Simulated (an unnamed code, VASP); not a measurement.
## Two plane-wave programs on BeAl2H2C

The input INCAR:

```
PREC = Accurate ; ENCUT = 600
EDIFF = 1E-7 ; ISMEAR = 0
SIGMA = 0.1 ; LREAL = F
LASPH = T ; NELM = 60
ALGO = Normal ; ISIF = 3
LWAVE = F ; LCHARG = F
GGA = PE ; IBRION = 2
NSW = 90 ; EDIFFG = -0.04
```

The input KPOINTS:

```
regular mesh
0
Gamma
  6 6 4
```

The input POSCAR:

```
BeAl2H2C
1.0
    3.7223774500      0.0000000000      0.0000000000
    0.0000000000      3.7223774500      0.0000000000
    0.0000000000      0.0000000000      5.0049869000
Be Al H C
1 2 2 1
Direct
    0.0000000000      0.0000000000      0.0000000000
    0.5000000000      0.5000000000      0.2536999900
    0.5000000000      0.5000000000      0.7463000100
    0.0000000000      0.5000000000      0.0000000000
    0.5000000000      0.0000000000      0.0000000000
    0.0000000000      0.0000000000      0.5000000000
```

Input for the unnamed code:

```yaml
crystal:
  lattice:
    - [3.72237745, 0.0, 0.0]
    - [0.0, 3.72237745, 0.0]
    - [0.0, 0.0, 5.0049869]
  atoms:
    - { symbol: Be, position: [0.0, 0.0, 0.0] }
    - { symbol: Al, position: [0.5, 0.5, 0.25369999] }
    - { symbol: Al, position: [0.5, 0.5, 0.74630001] }
    - { symbol: H, position: [0.0, 0.5, 0.0] }
    - { symbol: H, position: [0.5, 0.0, 0.0] }
    - { symbol: C, position: [0.0, 0.0, 0.5] }
basis:
  ecutwfc: 420
kpoints:
  mp_grid: { grid: [6, 6, 4] }
hamiltonian:
  xc: pbe
scf:
  occupations: { method: gaussian, width: 0.1 }
  lower_state_search: "off"
output:
  forces: true
  stress: true
  eigenvalues: true
relax:
  adjacent_minimum: "off"
  f_tol: 0.04
  max_steps: 70
  cell: { stress_tol: 0.4 }
```

Change from the starting cell: species swapped into the LaAl2BRu2 type (P4/mmm, No. 123).

Alike in both runs: task relaxation of cell and atoms; functional PBE; k mesh 6 × 6 × 4; occupations gaussian, width 0.1 eV; no spin polarisation.

```csv
,VASP,unnamed code
version,VASP 6.6.1,unnamed code
potentials or method,"VASP PAW PBE potentials, release 64 (Be, Al, H, C)","scalar-relativistic, plane waves, PAW"
plane-wave cutoff (eV),600,420
valence electrons in the cell,14,14
```

```csv
,VASP,unnamed code,unnamed code less VASP
"gap on the k mesh at the Fermi level, each at its own relaxed structure (eV)",none,none,-
relaxed volume (Å³/atom),8.66,8.68,+0.026
relaxed cell length with the largest relative difference (Å),3.273,3.277,+0.0046
energy change over the relaxation (meV/atom),-196,-195,+0.6
```

A gap of «none» marks a metal or a gap that the smearing closes.

Caveats: the volume moved by over 15 % (VASP).

Cost of the runs:

|  | unnamed code | VASP |
| --- | --- | --- |
| wall time | 15 s | not given |
| run on | 1 thread | 1 core |
| processor | Arm Neoverse V1 | Intel Xeon 6975P-C (Granite Rapids) |
| launch command | `dft run input.yaml --threads 1 --pin off --max-ram 2048MiB --backend cpu --events-out ev --progress --plain --runs-dir out` | `mpirun -np 1 vasp_std > vasp.out` |

Each run was timed once on a host shared with other jobs, which can slow it. The unnamed code's time covers its whole relaxation, of 7 steps. The unnamed code was a development build. These times show the scale of the cost.
